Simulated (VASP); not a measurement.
An input for the unnamed code (written as the equivalent of a VASP run, and not itself run):

Unnamed-code input:
```yaml
crystal:
  lattice:
    - [2.3390449, 1.3504478, 7.4388021]
    - [-2.3390449, 1.3504478, 7.4388021]
    - [0.0000000, -2.7008967, 7.4388021]
  atoms:
    - { symbol: Pb, position: [0.0000000, 0.0000000, 0.0000000] }
    - { symbol: I, position: [0.7496941, 0.7496941, 0.7496941] }
    - { symbol: I, position: [0.2503059, 0.2503059, 0.2503059] }
kpoints:
  mp_grid: { grid: [5, 5, 5] }
hamiltonian:
  xc: pbe
  pseudopotentials: { kind: paw }
scf:
  occupations: { method: gaussian, width: 0.05 }
  max_iter: 100
relax:
  max_steps: 60
  f_tol: 0.02
  cell: {}
output: { forces: true, stress: true, eigenvalues: true }
```

### Question
Write the VASP files for the same calculation (PBE).

### Answer
One answer among several that fit: 
INCAR:
```
SYSTEM=PbI2
PREC=Accurate; ENCUT=480; LREAL=.False.
LASPH=.True.
EDIFF=1E-6; NELM=100; ALGO=Normal
LMAXMIX=4
ISMEAR=0; SIGMA=0.05
GGA=PE
IBRION=2; NSW=60; ISIF=3
EDIFFG=-0.02
LWAVE=.False.; LCHARG=.False.
```

KPOINTS:
```
kpoints
0
G
  5 5 5
0 0 0
```

**POSCAR**
```
PbI2
1
    2.3390449255     1.3504478303     7.4388021336
   -2.3390449255     1.3504478303     7.4388021336
    0.0000000000    -2.7008966842     7.4388021358
Pb I
1 2
Direct
  0.0000000000   0.0000000000   0.0000000000
  0.7496940979   0.7496940979   0.7496940979
  0.2503059021   0.2503059021   0.2503059021
```

POTCAR, in this order: Pb I (PBE.64 set). Program: vasp_std.

Limits of the translation: each code has its own PAW files, so the cut-off isn't converted (ENCUT is set for VASP's; basis.ecutwfc is left out, and the unnamed code then takes the one that its files recommend); the unnamed code stops its SCF on the density residual and VASP on the energy change (EDIFF).

The structure comes from a computed database's PbI2 entry (R-3m); how it stands against other phases isn't given here. This run relaxes it. Symmetry was kept, so distortions that lower it aren't found. The start is the result of an earlier pass.
